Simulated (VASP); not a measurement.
All values below come from HSE06 screened hybrid, VASP's PBE PAW potentials (set 64) (plane waves; VASP).

VASP input:

**POSCAR**
```
Cl2
1
   12.0000000000     0.0000000000     0.0000000000
    0.0000000000    12.5000000000     0.0000000000
    0.0000000000     0.0000000000    13.0000000000
Cl
2
Direct
  0.5000000000   0.5000000000   0.5766895899
  0.5000000000   0.5000000000   0.4233104101
```

INCAR:
```
# general
SYSTEM  =Cl2
PREC    =Normal
ENCUT   =450
LREAL   =Auto   # projection in real space or not
LASPH   =.TRUE.   # aspherical one-centre terms
ISYM    =3
SYMPREC =1E-4

# electronic loop
EDIFF   =1E-5
NELM    =50   # most electronic steps
NELMIN  =4
ALGO    =Normal   # blocked Davidson

# smearing
ISMEAR  =0   # Gaussian
SIGMA   =0.05   # width (eV)

# functional
GGA     =PE   # PBE
LHFCALC =.TRUE.
AEXX    =0.25
HFSCREEN=0.2   # 1/Angstrom
PRECFOCK=Fast

# ions
ISIF    =0

# output
LWAVE   =.FALSE.
LCHARG  =.FALSE.
LVHAR   =.TRUE.
```

KPOINTS:
```
Automatic mesh
0
Gamma
1 1 1
0 0 0
```

POTCAR, in this order: Cl (PBE.64 set). Program: vasp_gam. Read from the step before: WAVECAR.

Output of the run:

OSZICAR:
```
       N       E                     dE             d eps       ncg     rms          rms(c)
DAV:   1    -0.527587973725E+01   -0.52759E+01   -0.21979E-01    22   0.342E+00    0.993E-01
DAV:   2    -0.527807253534E+01   -0.21928E-02   -0.97943E-03    33   0.721E-01    0.814E-01
DAV:   3    -0.527776725953E+01    0.30528E-03   -0.15583E-04    36   0.102E-01    0.489E-01
DAV:   4    -0.527760118126E+01    0.16608E-03   -0.53172E-05    33   0.628E-02    0.289E-01
DAV:   5    -0.527753861494E+01    0.62566E-04   -0.26013E-05    22   0.390E-02    0.170E-01
DAV:   6    -0.527751782863E+01    0.20786E-04   -0.90746E-06    14   0.234E-02    0.990E-02
DAV:   7    -0.527751418346E+01    0.36452E-05   -0.58998E-06    17   0.189E-02
   1 F= -.52775142E+01 E0= -.52775142E+01  d E =-.675663E-17
```

### OUTCAR
```
------------------------ aborting loop because EDIFF is reached ----------------------------------------
  volume of cell :     1950.00
      direct lattice vectors                 reciprocal lattice vectors
    12.000000000  0.000000000  0.000000000     0.083333333  0.000000000  0.000000000
     0.000000000 12.500000000  0.000000000     0.000000000  0.080000000  0.000000000
     0.000000000  0.000000000 13.000000000     0.000000000  0.000000000  0.076923077
 POSITION                                       TOTAL-FORCE (eV/Angst)
 -----------------------------------------------------------------------------------
      6.00000      6.25000      7.49696         0.000000     -0.000000     -0.560589
      6.00000      6.25000      5.50304         0.000000      0.000000      0.560589
 -----------------------------------------------------------------------------------
    total drift:                                0.000000      0.000000      0.000000
  FREE ENERGIE OF THE ION-ELECTRON SYSTEM (eV)
  ---------------------------------------------------
  free  energy   TOTEN  =        -5.2775141835 eV

  energy  without entropy=       -5.2775141835  energy(sigma->0) =       -5.27751418

  exchange ACFDT corr.  =         0.00000000  see jH, gK, PRB 81, 115126
```
(Selected blocks of OUTCAR.)

The cell is a molecule in a box. The Cl–Cl distance comes from a PBE relaxation and was held fixed here; the box itself was chosen, not relaxed.
